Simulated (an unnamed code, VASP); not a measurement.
# Two plane-wave programs on LaMnAs3

The input INCAR:

```
SYSTEM = LaMnAs3
PREC = Accurate
ENCUT = 520
EDIFF = 1E-6
ISMEAR = -1
SIGMA = 0.1
LREAL = .FALSE.
LASPH = .TRUE.
NELM = 60
ALGO = Normal
ISIF = 2
LWAVE = .FALSE.
LCHARG = .FALSE.
GGA = PE
IVDW = 12
NBANDS = 28
```

The input KPOINTS:

```
regular mesh
0
G
  4 4 4
  0 0 0
```

The input POSCAR:

```
LaMnAs3
1.0
    4.5739020000      0.0000000000      0.0000000000
    0.0000000000      4.5739020000      0.0000000000
    0.0000000000      0.0000000000      4.5739020000
La As Mn
1 3 1
Direct
    0.0000000000      0.0000000000      0.0000000000
    0.5000000000      0.5000000000      0.0000000000
    0.0000000000      0.5000000000      0.5000000000
    0.5000000000      0.0000000000      0.5000000000
    0.5000000000      0.5000000000      0.5000000000
```

Input for the unnamed code:

```yaml
crystal:
  lattice:
    - [4.573902, 0.0, 0.0]
    - [0.0, 4.573902, 0.0]
    - [0.0, 0.0, 4.573902]
  atoms:
    - { symbol: La, position: [0.0, 0.0, 0.0] }
    - { symbol: As, position: [0.5, 0.5, 0.0] }
    - { symbol: As, position: [0.0, 0.5, 0.5] }
    - { symbol: As, position: [0.5, 0.0, 0.5] }
    - { symbol: Mn, position: [0.5, 0.5, 0.5] }
  symmetry: { tolerance: 0.0003 }
kpoints:
  mp_grid: { grid: [4, 4, 4], shift: [0, 0, 0] }
magnetization:
  spin_polarized: false
scf:
  occupations: { method: fermi_dirac }
  n_extra_bands: 32
hamiltonian:
  pseudopotentials: { kind: paw }
  xc: pbe
  dispersion: d3bj
basis:
  ecutwfc: 420
output:
  forces: true
  stress: true
  eigenvalues: true
```

The cell was built by a generator and needn't be a form met in nature.

Alike in both runs: task single point; functional PBE; dispersion D3(BJ); k mesh 4 × 4 × 4; no spin polarisation.

|  | VASP | unnamed code |
| --- | --- | --- |
| version | VASP 6.6.1 | unnamed code |
| potentials or method | VASP PAW PBE potentials, release 64 (La, As, Mn_pv) | PAW plane waves |
| plane-wave cutoff (eV) | 520 | 420 |
| occupations | fermi-dirac, width 0.1 eV | fermi-dirac |
| valence electrons in the cell | 39 | 71 |

|  | VASP | unnamed code | unnamed code less VASP |
| --- | --- | --- | --- |
| gap on the k mesh at the Fermi level (eV) | none | none | - |
| pressure (GPa) | 6.6 | 6.5 | -0.10 |
| dispersion energy (meV/atom) | -465.8 | -466.0 | -0.14 |

A gap of «none» marks a metal or a gap that the smearing closes. The two sets of potentials don't hold the same shells in valence.

Caveats: pairwise dispersion overbinds metals, which lowers pressure and volume. The runs have no spin-orbit coupling, so splittings on La are missing. Spin polarisation is off, so any magnetic state and its effect on volume and gap are missing.

Time and hardware:

- unnamed code: 3.4 s of wall time on 1 thread of an Intel Xeon Platinum 8488C (Sapphire Rapids), started by `dft run input.yaml --threads 1 --pin off --max-ram 2560MiB --backend cpu --events-out ev --progress --plain --runs-dir out`.

Each run was timed once on a host shared with other jobs, which can slow it. A run may also have computed things that aren't shown. The unnamed code was a development build. These times show the scale of the cost.
